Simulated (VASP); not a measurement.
```
CoGa
1.0
    2.87897     0.00000     0.00000
    0.00000     2.87897     0.00000
    0.00000     0.00000     2.87897
Ga Co
1 1
Direct
  0.50000   0.50000   0.50000
  0.00000   0.00000   0.00000
```

Computed with PBE GGA, VASP's PBE PAW potentials (set 64) (plane waves; VASP). Settings: 480 eV cut-off, 16×16×16 Γ-centred mesh, first-order Methfessel-Paxton smearing of 0.10 eV, potentials Ga_d Co.

Each row applies one change to this cell, which was relaxed at other settings and keeps the small stress of the first row; at a fixed cut-off the stress holds a Pulay part, so it need not integrate to ΔE exactly. Stress is in GPa, positive when the cell is compressed.

```
change                      ΔE (meV/atom)     σxx     σyy     σzz  largest shear component, with its sign (GPa)  largest force (eV/Å)
--------------------------  -------------  ------  ------  ------  --------------------------------------------  --------------------
none                                  0.0    0.59    0.59    0.59                                          0.00                 0.000
isotropic strain of +0.5 %            0.8   -2.01   -2.01   -2.01                                          0.00                 0.000
isotropic strain of -0.5 %              …       …       …       …                                             …                     …
isotropic strain of +1.0 %            4.3   -4.38   -4.38   -4.38                                          0.00                 0.000
isotropic strain of -1.0 %              …       …       …       …                                             …                     …
isotropic strain of +1.5 %           10.6   -6.59   -6.59   -6.59                                          0.00                 0.000
isotropic strain of -1.5 %           16.5    9.66    9.66    9.66                                          0.00                 0.000
isotropic strain of +2.0 %           19.4   -8.65   -8.65   -8.65                                          0.00                 0.000
isotropic strain of -2.0 %           28.8   13.16   13.16   13.16                                          0.00                 0.000
isotropic strain of +2.5 %           30.6  -10.54  -10.54  -10.54                                          0.00                 0.000
isotropic strain of -2.5 %           44.9   16.93   16.93   16.93                                          0.00                 0.000
isotropic strain of +3.0 %           44.1  -12.28  -12.28  -12.28                                          0.00                 0.000
isotropic strain of -3.0 %           65.0   20.95   20.95   20.95                                          0.00                 0.000
```

Problem. What belongs in the gaps?

Solution. 
- isotropic strain of -1.0 %, ΔE (meV/atom): 7.7
- isotropic strain of -1.0 %, σxx: 6.41
- isotropic strain of -1.0 %, σyy: 6.41
- isotropic strain of -1.0 %, σzz: 6.41
- isotropic strain of -1.0 %, largest shear component, with its sign (GPa): 0.00
- isotropic strain of -1.0 %, largest force (eV/Å): 0.000
- isotropic strain of -0.5 %, ΔE (meV/atom): 2.3
- isotropic strain of -0.5 %, σxx: 3.39
- isotropic strain of -0.5 %, σyy: 3.39
- isotropic strain of -0.5 %, σzz: 3.39
- isotropic strain of -0.5 %, largest shear component, with its sign (GPa): 0.00
- isotropic strain of -0.5 %, largest force (eV/Å): 0.000

Failed runs are left out, and for metals the shear rows, which the mesh's noise covers.

The compound is CoGa in the CsCl type structure. The run is not spin-polarised, so no magnetic state was tried.
